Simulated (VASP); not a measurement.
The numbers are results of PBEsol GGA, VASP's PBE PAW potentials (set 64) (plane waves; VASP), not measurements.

A VASP calculation is set up with these files.

**POSCAR**
```
TaGe
1
   -1.7215226054     1.7215226054     5.9005790485
    1.7215226054    -1.7215226054     5.9005790485
    1.7215226054     1.7215226054    -5.9005790485
Ta Ge
2 2
Direct
  0.7505642300   0.7505642300   0.0000000000
  0.5005642300   0.0005642300   0.5000000000
  0.1654357700   0.1654357700   0.0000000000
  0.9154357700   0.4154357700   0.5000000000
```

**KPOINTS**
```
k-points along high-symmetry lines
10
Line-mode
Reciprocal
  0.000000   0.000000   0.000000 ! GAMMA
  0.000000   0.000000   0.500000 ! X

  0.000000   0.000000   0.500000 ! X
  0.250000   0.250000   0.250000 ! P

  0.250000   0.250000   0.250000 ! P
  0.000000   0.500000   0.000000 ! N

  0.000000   0.500000   0.000000 ! N
  0.000000   0.000000   0.000000 ! GAMMA

  0.000000   0.000000   0.000000 ! GAMMA
  0.500000   0.500000  -0.500000 ! M

  0.500000   0.500000  -0.500000 ! M
  0.271812   0.728188  -0.271812 ! S

 -0.271812   0.271812   0.271812 ! S_0
  0.000000   0.000000   0.000000 ! GAMMA

  0.000000   0.000000   0.500000 ! X
 -0.043624   0.043624   0.500000 ! R

  0.500000   0.500000  -0.043624 ! G
  0.500000   0.500000  -0.500000 ! M
```

### INCAR
```
ALGO = Normal
EDIFF = 1E-7
ENCUT = 400
GGA = PS
ICHARG = 11
ISMEAR = 0
LASPH = .True.
LCHARG = .False.
LMAXMIX = 6
LORBIT = 11
LREAL = .False.
LWAVE = .False.
NELM = 100
PREC = Accurate
SIGMA = 0.05
SYSTEM = TaGe
```

POTCAR, in this order: Ta_pv Ge_d (PBE.64 set). Program: vasp_std. Read from the step before: CHGCAR.

Output of the run:

**OSZICAR**
```
       N       E                     dE             d eps       ncg     rms          rms(c)
DAV:   1     0.433966272945E+03    0.43397E+03   -0.23106E+04  6524   0.348E+03
DAV:   2     0.249142045665E+02   -0.40905E+03   -0.39958E+03  5418   0.723E+02
DAV:   3    -0.320989131336E+02   -0.57013E+02   -0.55498E+02  6384   0.179E+02
DAV:   4    -0.347224315827E+02   -0.26235E+01   -0.25848E+01  6786   0.395E+01
DAV:   5    -0.347868272293E+02   -0.64396E-01   -0.64300E-01  6472   0.654E+00
DAV:   6    -0.347884536283E+02   -0.16264E-02   -0.16261E-02  6894   0.926E-01
DAV:   7    -0.347885023714E+02   -0.48743E-04   -0.48742E-04  6464   0.168E-01
DAV:   8    -0.347885046092E+02   -0.22378E-05   -0.22371E-05  6942   0.338E-02
DAV:   9    -0.347885047272E+02   -0.11801E-06   -0.11789E-06  5970   0.765E-03
DAV:  10    -0.347885047324E+02   -0.51787E-08   -0.53912E-08  4258   0.174E-03
   1 F= -.34788505E+02 E0= -.34785693E+02  d E =-.562364E-02
```

**OUTCAR**
```
 val. band max:        5.9837073378   @ k =  -0.0604   0.0604   0.0604

 cond. band min:       6.0025665957   @ k =   0.0000   0.0000   0.2222



 k-point     1 :       0.0000    0.0000    0.0000
  band No.  band energies     occupation
      1     -28.2252      2.00000
      2     -28.0187      2.00000
      3     -28.0187      2.00000
      4     -28.0031      2.00000
      5     -27.9736      2.00000
      6     -27.9736      2.00000
      7     -17.3970      2.00000
      8     -17.3905      2.00000
      9     -17.3896      2.00000
     10     -17.3883      2.00000
     11     -17.3873      2.00000
     12     -17.3873      2.00000
     13     -17.3674      2.00000
     14     -17.3590      2.00000
     15     -17.3482      2.00000
     16     -17.3482      2.00000
     17      -5.3481      2.00000
     18      -2.2499      2.00000
     19       0.7775      2.00000
     20       4.2127      2.00000
     21       4.6427      2.00000
     22       5.0985      2.00000
     23       5.4015      2.00000
     24       5.4015      2.00000
     25       6.0861      0.00786
     26       6.0861      0.00786
     27       8.0154      0.00000
     28       8.5664      0.00000
     29       9.2669      0.00000
     30      11.0479      0.00000

 k-point     2 :       0.0000    0.0000    0.0556
  band No.  band energies     occupation
      1     -28.2227      2.00000
      2     -28.0256      2.00000
      3     -28.0225      2.00000
      4     -28.0025      2.00000
      5     -27.9774      2.00000
      6     -27.9768      2.00000
      7     -17.3977      2.00000
      8     -17.3905      2.00000
      9     -17.3888      2.00000
     10     -17.3885      2.00000
     11     -17.3867      2.00000
     12     -17.3858      2.00000
     13     -17.3670      2.00000
     14     -17.3579      2.00000
     15     -17.3490      2.00000
     16     -17.3486      2.00000
     17      -5.2551      2.00000
     18      -2.2036      2.00000
     19       0.8230      2.00000
...
```

TaGe is a metal in this run: its 50 electrons would fill 25 bands, but band 25 is nearly empty at Γ and filled at X. The valence and conduction band edges printed in OUTCAR are only the sampled levels on either side of the Fermi level, not the edges of a gap.

The density is held fixed in this step, so its total energy and stress have no physical meaning. Unless said otherwise, spin-orbit coupling is left out, though it shifts the bands of the heavy elements here.

The structure was generated: TaGe was put into the NbAs type (I4_1md), which need not be its known phase. It was relaxed first.
